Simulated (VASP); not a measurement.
# Ba2SeS (R-3m) in VASP: G0W0 quasiparticle levels with PBE

Aim: the G0W0 quasiparticle levels of Ba2SeS with PBE.

Program: VASP 6.6.1. These are calculated values, not measurements. Logs are shortened: lines on timing, memory, paths and dates and some standing lists are left out, and cuts for length are marked.

**1. The cell of the first run**

Symmetry: R-3m, No. 166, trigonal system. The conventional cell has a = 4.620 Å, b = 4.620 Å, c = 22.648 Å, α = 90.00°, β = 90.00°, γ = 120.00°. Within 4.3 Å of S (site symmetry -3m) lie 6 Ba at 3.23 Å. Se (site symmetry -3m) has 6 Ba at 3.30 Å within 4.3 Å. Within 4.3 Å of Ba (site symmetry 3m) lie 3 S at 3.23 Å and 3 Se at 3.30 Å.

**2. G0W0 quasiparticle levels, PBE**

Contents of POSCAR:

```
Ba2SeS
1.0
    2.3098706318      1.3336044311      7.5494506725
   -2.3098706318      1.3336044311      7.5494506725
    0.0000000000     -2.6672088622      7.5494506725
S Se Ba
1 1 2
Direct
    1.0000000000      0.0000000000      0.0000000000
    0.5000000000      0.5000000000      0.5000000000
    0.2526674854      0.2526674854      0.2526674854
    0.7473325146      0.7473325146      0.7473325146
```

Contents of INCAR.step1:

```
SYSTEM = Ba2SeS
ALGO = Normal
EDIFF = 1E-8
ENCUT = 500
GGA = PE
ISMEAR = 0
LASPH = .TRUE.
LCHARG = .FALSE.
LREAL = .FALSE.
LWAVE = .TRUE.
NELM = 100
PREC = Accurate
SIGMA = 0.01
```

Contents of INCAR.step2:

```
SYSTEM = Ba2SeS
ALGO = Exact
EDIFF = 1E-8
ENCUT = 500
GGA = PE
ISMEAR = 0
ISTART = 1
LASPH = .TRUE.
LCHARG = .FALSE.
LOPTICS = .TRUE.
LREAL = .FALSE.
LWAVE = .TRUE.
NBANDS = 242
NELM = 1
PREC = Accurate
SIGMA = 0.01
```

Contents of INCAR.step3:

```
SYSTEM = Ba2SeS
ALGO = EVGW0
EDIFF = 1E-8
ENCUT = 500
ENCUTGW = 80.0
GGA = PE
ISMEAR = 0
ISTART = 1
LASPH = .TRUE.
LCHARG = .FALSE.
LREAL = .FALSE.
LWAVE = .FALSE.
NBANDS = 242
NBANDSGW = 24
NELMGW = 1
NOMEGA = 96
OMEGAMAX = 20
PREC = Accurate
PRECFOCK = Fast
SIGMA = 0.01
```

Contents of KPOINTS:

```
k-points
0
G
  4 4 4
  0 0 0
```

Potentials or basis: VASP PAW PBE potentials, release 64 (S_GW, Se_GW, Ba_sv_GW).

Launch:

```sh
$ cat potpaw_PBE.64/S_GW/POTCAR potpaw_PBE.64/Se_GW/POTCAR potpaw_PBE.64/Ba_sv_GW/POTCAR > POTCAR
$ cp INCAR.step1 INCAR
$ mpirun -np 1 vasp_std > vasp.out
$ cp INCAR.step2 INCAR
$ mpirun -np 1 vasp_std > vasp.out
$ cp INCAR.step3 INCAR
$ mpirun -np 1 vasp_std > vasp.out
```

OUTCAR:

```text
SYSTEM = Ba2SeS
   EDIFF = 1E-8
   ENCUT = 500
   ENCUTGW = 80.0
   GGA = PE
   ISMEAR = 0
   ISTART = 1
   LASPH = .TRUE.
   LREAL = .FALSE.
   NELMGW = 1
   PREC = Accurate
   PRECFOCK = Fast

 ion  position               nearest neighbor table
   1  0.000  0.000  0.000-
   2  0.500  0.500  0.500-
   3  0.253  0.253  0.253-
   4  0.747  0.747  0.747-

  LATTYP: Found a trigonal (rhomboedric) cell.
 ALAT       =     8.0067601794
 COS(alpha) =     0.8335469839

  Lattice vectors:

 A1 = (   2.3098706318,   1.3336044311,   7.5494506725)
 A2 = (  -2.3098706318,   1.3336044311,   7.5494506725)
 A3 = (   0.0000000000,  -2.6672088622,   7.5494506725)

Analysis of symmetry for initial positions (statically):
=====================================================================
 Subroutine PRICEL returns:
 Original cell was already a primitive cell.

 Routine SETGRP: Setting up the symmetry group for a
 trigonal (rhombohedral) supercell.

 Subroutine GETGRP returns: Found 12 space group operations
 (whereof 12 operations were pure point group operations)
 out of a pool of 12 trial point group operations.

The static configuration has the point symmetry D_3d.

Analysis of symmetry for dynamics (positions and initial velocities):
=====================================================================
 Subroutine PRICEL returns:
 Original cell was already a primitive cell.

 Routine SETGRP: Setting up the symmetry group for a
 trigonal (rhombohedral) supercell.

 Subroutine GETGRP returns: Found 12 space group operations
 (whereof 12 operations were pure point group operations)
 out of a pool of 12 trial point group operations.

The dynamic configuration has the point symmetry D_3d.

 Subroutine INISYM returns: Found 12 space group operations
 (whereof 12 operations are pure point group operations),
 and found     1 'primitive' translations

----------------------------------------------------------------------------------------

                                     Primitive cell

  volume of cell :     139.5344

  direct lattice vectors                    reciprocal lattice vectors
     2.309870632  1.333604431  7.549450672     0.216462339  0.124974590  0.044153323
    -2.309870632  1.333604431  7.549450672    -0.216462339  0.124974590  0.044153323
     0.000000000 -2.667208862  7.549450672     0.000000000 -0.249949180  0.044153323

  length of vectors
     8.006760179  8.006760179  8.006760179     0.253819046  0.253819046  0.253819046

  position of ions in fractional coordinates (direct lattice)
     0.000000000  0.000000000  0.000000000
     0.500000000  0.500000000  0.500000000
     0.252667485  0.252667485  0.252667485
     0.747332515  0.747332515  0.747332515

  ion indices of the primitive-cell ions
   primitive index   ion index
                 1           1
                 2           2
                 3           3
                 4           4

----------------------------------------------------------------------------------------

 KPOINTS: k-points

Automatic generation of k-mesh.
 Grid dimensions read from file:
 generate k-points for:    4    4    4

 Generating k-lattice:

  Cartesian coordinates                     Fractional coordinates (reciprocal lattice)
     0.054115585  0.031243647  0.011038331     0.250000000  0.000000000  0.000000000
    -0.054115585  0.031243647  0.011038331     0.000000000  0.250000000  0.000000000
     0.000000000 -0.062487295  0.011038331     0.000000000  0.000000000  0.250000000

  Length of vectors
     0.063454762  0.063454762  0.063454762

  Shift w.r.t. Gamma in fractional coordinates (k-lattice)
     0.000000000  0.000000000  0.000000000

 Subroutine IBZKPT returns following result:
 ===========================================

 Found     13 irreducible k-points:

 Following reciprocal coordinates:
            Coordinates               Weight
  0.000000  0.000000  0.000000      1.000000
  0.250000  0.000000 -0.000000      6.000000
  0.500000  0.000000 -0.000000      3.000000
  0.250000  0.250000 -0.000000      6.000000
  0.500000  0.250000  0.000000     12.000000
 -0.250000  0.250000  0.000000      6.000000
  0.500000  0.500000 -0.000000      3.000000
  0.250000  0.250000  0.250000      2.000000
  0.500000  0.250000  0.250000      6.000000
 -0.250000  0.250000  0.250000      6.000000
  0.500000  0.500000  0.250000      6.000000
 -0.250000  0.500000  0.250000      6.000000
  0.500000  0.500000  0.500000      1.000000
   k-points           NKPTS =     13   k-points in BZ     NKDIM =     64   number of bands    NBANDS=    242
   number of dos      NEDOS =    301   number of ions     NIONS =      4
   total plane-waves  NPLWV = 216000
   dimension x,y,z NGX =    60 NGY =   60 NGZ =   60
   dimension x,y,z NGXF=   120 NGYF=  120 NGZF=  120
   ions per type =               1   1   2
   NGX,Y,Z   is equivalent  to a cutoff of  12.46, 12.46, 12.46 a.u.
   NGXF,Y,Z  is equivalent  to a cutoff of  24.92, 24.92, 24.92 a.u.
 SYSTEM =  Ba2SeS
   PREC   = accura    normal or accurate (medium, high low for compatibility)
   ISTART =      1    job   : 0-new  1-cont  2-samecut
   ICHARG =      0    charge: 1-file 2-atom 10-const
   ISPIN  =      1    spin polarized calculation?
   LNONCOLLINEAR =      F non collinear calculations
   LSORBIT =      F    spin-orbit coupling
   LASPH  =      T    aspherical Exc in radial PAW
   ENCUT  =  500.0 eV  36.75 Ry    6.06 a.u.  14.60 14.60 14.60*2*pi/ulx,y,z
   NELM   =     60;   NELMIN=  2; NELMDL=  0     # of ELM steps
   EDIFF  = 0.1E-07   stopping-criterion for ELM
   LREAL  =      F    real-space projection
   EDIFFG = 0.1E-06   stopping-criterion for IOM
   NSW    =      0    number of steps for IOM
   IBRION =     -1    ionic relax: 0-MD 1-quasi-New 2-CG
   NFREE  =      0    steps in history (QN), initial steepest desc. (CG)
   ISIF   =      0    stress and relaxation
   ISYM   =      3    0-nonsym 1-usesym 2-fastsym
   POTIM  = 0.5000    time-step for ionic-motion
   TEBEG  =    0.0;   TEEND  =   0.0 temperature during run
   PSTRESS=    0.0 pullay stress
   NELECT =      32.0000    total number of electrons
   NUPDOWN=      -1.0000    fix difference up-down
   EMIN   =  10.00;   EMAX   =-10.00  energy-range for DOS
   EFERMI =   0.00;   METHOD = LEGACY
   ISMEAR =     0;   SIGMA  =   0.01  broadening in eV -4-tet -1-fermi 0-gaus
   EFERMI_NEDOS =   21; number of points for ismear=-14 and -15
   IALGO  =     38    algorithm
   IMIX   =      4    mixing-type and parameters
     AMIX     =   0.40;   BMIX     =  1.00
     AMIX_MAG =   1.60;   BMIX_MAG =  1.00
  volume/ion in A,a.u.               =      34.88       235.41
  Fermi-wavevector in a.u.,A,eV,Ry     =   1.002069  1.893636 13.662191  1.004143
  Thomas-Fermi vector in A             =   2.134532
   LORBIT       =      0    0 simple, 1 ext, 2 COOP (PROOUT), +10 PAW based schemes
   GGA     = PE    functional components
   LHFCALC =     T    Hartree Fock is set to
   PRECFOCK=fast      Normal, Fast or Accurate (Low or Medium for compatibility)
   ENCUT4O =  -1.0   cutoff for four orbital integrals eV
   NKREDX  =     1    reduce k-point grid by
   NKREDY  =     1    reduce k-point grid by
   NKREDZ  =     1    reduce k-point grid by
   AEXX    =    1.0000 exact exchange contribution
   HFSCREEN=    0.0000 screening length (either q_TF or 0.3 A-1)
   HFSCREENC=   0.0000 screening length for correlation (either q_TF or 0.3 A-1)
   ENCUTFOCK=  -1.0 apply spherical cutoff to Coloumb kernel
   IVDW    =     0    specifies the selected vdW correction
   LEPSILON=     F    determine dielectric tensor
   LRPA    =     F    only Hartree local field effects (RPA)
   LRPAFORCE           =     F    calculate RPA forces
   ENCUTGW             =  80.0    cutoff for response function in eV
   ENCUTGWSOFT         =  64.0    soft cutoff for Coulomb kernel in GW response function in eV
   ENCUTLF             =  -1.0    cutoff for local field effects
   NELMGW              =     1    number of iterations in solving QP/BSE equation
   NELMHF              =     1    number of iterations in the inner HF iteration
   NKREDLFX            =     1    NKREDLFY  =   1   NKREDLFZ  =   1
 non-spin polarized calculation
 Gauss-broadening in eV      SIGMA  =   0.01
  energy-cutoff  :      500.00
  volume of cell :      139.53
 maximum number of plane-waves:      3579
 NGX is ok and might be reduce to    60
  NGX = 32; NGY = 32; NGZ = 32
   NGX = 29   NGY = 29   NGZ = 29
 maximum number of plane-waves:       242
 NGX is ok and might be reduce to    28

 QP shifts <psi_nk| G(iteration)W_0 |psi_nk>: iteration 1
 for sc-GW calculations column KS-energies equals QP-energies in previous step
 and V_xc(KS)=  KS-energies - (<T + V_ion + V_H > + <T+V_H+V_ion>^1  + <V_x>^1)

 k-point   1 :       0.0000    0.0000    0.0000
  band No.  KS-energies  QP-energies   sigma(KS)   V_xc(KS)     V^pw_x(r,r')   Z            occupation Imag(sigma)

      1     -23.4989     -23.8805     -15.8052     -15.1601     -24.3896       0.5914       2.0000       0.8968
      2     -23.4647     -23.8326     -15.8158     -15.1988     -24.4053       0.5962       2.0000       0.8879
      3      -9.5769     -10.4925     -14.3782     -12.9856     -19.2932       0.6575       2.0000       0.4063
      4      -8.6142      -9.8570     -15.4959     -13.8706     -18.9345       0.7647       2.0000       0.1745
      5      -8.6142      -9.8570     -15.4959     -13.8706     -18.9345       0.7647       2.0000       0.1745
      6      -8.5834      -9.8267     -15.5312     -13.9115     -18.9863       0.7676       2.0000       0.1869
[... 16 lines left out ...]
     23       7.9291       8.3639      -7.0834      -7.6378      -3.3356       0.7842       0.0000      -0.0764
     24       8.1306       8.8126      -8.9638      -9.8607      -4.9196       0.7604       0.0000      -0.0937

 k-point   2 :       0.2500    0.0000   -0.0000
  band No.  KS-energies  QP-energies   sigma(KS)   V_xc(KS)     V^pw_x(r,r')   Z            occupation Imag(sigma)

      1     -23.4830     -23.8583     -15.8110     -15.1782     -24.3970       0.5931       2.0000       0.8942
      2     -23.4591     -23.8291     -15.8228     -15.2052     -24.4081       0.5991       2.0000       0.8922
      3      -9.3428     -10.3193     -14.5811     -13.1339     -19.2393       0.6747       2.0000       0.3833
      4      -9.1082     -10.1130     -14.7498     -13.2969     -19.2806       0.6916       2.0000       0.3777
      5      -8.8014     -10.0635     -15.3093     -13.6418     -18.8483       0.7570       2.0000       0.2199
      6      -8.6526      -9.9022     -15.4624     -13.8272     -18.9241       0.7642       2.0000       0.1857
[... 16 lines left out ...]
     23       7.9880       8.8308      -9.2056     -10.2805      -5.4559       0.7840       0.0000      -0.0634
     24       8.5274       9.3578      -8.4556      -9.5341      -4.1930       0.7700       0.0000      -0.0973

 k-point   3 :       0.5000    0.0000   -0.0000
  band No.  KS-energies  QP-energies   sigma(KS)   V_xc(KS)     V^pw_x(r,r')   Z            occupation Imag(sigma)

      1     -23.4615     -23.8323     -15.8219     -15.2028     -24.4071       0.5990       2.0000       0.8946
      2     -23.4590     -23.8293     -15.8238     -15.2053     -24.4084       0.5988       2.0000       0.8932
      3      -9.2902     -10.3028     -14.7294     -13.2452     -19.3080       0.6823       2.0000       0.3647
      4      -9.2827     -10.2897     -14.5757     -13.1000     -19.0958       0.6824       2.0000       0.3797
      5      -8.7777     -10.0305     -15.3270     -13.6729     -18.8602       0.7574       2.0000       0.2136
      6      -8.7377      -9.9950     -15.3669     -13.7120     -18.8768       0.7598       2.0000       0.2112
[... 246 lines left out ...]
      1     -23.4615     -23.8321     -15.8219     -15.2028     -24.4071       0.5987       2.0000       0.8945
      2     -23.4589     -23.8297     -15.8240     -15.2053     -24.4083       0.5993       2.0000       0.8932
      3      -9.2956     -10.3043     -14.5705     -13.0923     -19.0878       0.6824       2.0000       0.3781
      4      -9.2789     -10.2921     -14.7365     -13.2542     -19.3175       0.6836       2.0000       0.3660
      5      -8.7728     -10.0274     -15.3359     -13.6793     -18.8658       0.7573       2.0000       0.2117
      6      -8.7411      -9.9952     -15.3616     -13.7075     -18.8784       0.7582       2.0000       0.2100
[... 16 lines left out ...]
     23       9.2331      10.0587      -8.9156     -10.0033      -4.6486       0.7590       0.0000      -0.1046
     24       9.2729      10.1299      -8.9569     -10.0907      -4.6318       0.7559       0.0000      -0.1102

 k-point  13 :       0.5000    0.5000    0.5000
  band No.  KS-energies  QP-energies   sigma(KS)   V_xc(KS)     V^pw_x(r,r')   Z            occupation Imag(sigma)

      1     -23.4858     -23.8601     -15.8071     -15.1755     -24.3956       0.5925       2.0000       0.8942
      2     -23.4779     -23.8524     -15.8141     -15.1832     -24.3991       0.5935       2.0000       0.8908
      3      -9.2252     -10.1864     -14.5341     -13.1127     -19.1887       0.6762       2.0000       0.4099
      4      -9.2083     -10.2026     -14.7656     -13.3144     -19.3810       0.6852       2.0000       0.3726
      5      -8.6045      -9.8477     -15.5078     -13.8846     -18.9544       0.7658       2.0000       0.1799
      6      -8.6045      -9.8477     -15.5078     -13.8846     -18.9544       0.7658       2.0000       0.1799
[... 16 lines left out ...]
     23       7.7471       8.2395      -8.4003      -9.0334      -4.7780       0.7778       0.0000      -0.0701
     24       7.9798       8.4489      -8.4902      -9.0956      -4.7861       0.7750       0.0000      -0.0761
```

It took 1.8 h on 1 thread of Intel Xeon Platinum 8488C (Sapphire Rapids), shared host; peak memory 3.8 GiB.

Results:

- Quasiparticle gap: 3.14 eV
- Least direct quasiparticle gap: 3.35 eV
- Band gap of the starting levels on the mesh: 2.08 eV
- Least direct gap of the starting levels on the mesh: 2.25 eV

Caveat: the k points lie up to 0.40 Å⁻¹ apart; bands, screening cutoff and mesh are small and nothing is extrapolated, so the quasiparticle values aren't converged; spin-orbit coupling is left out, which moves the levels of the heavy elements.
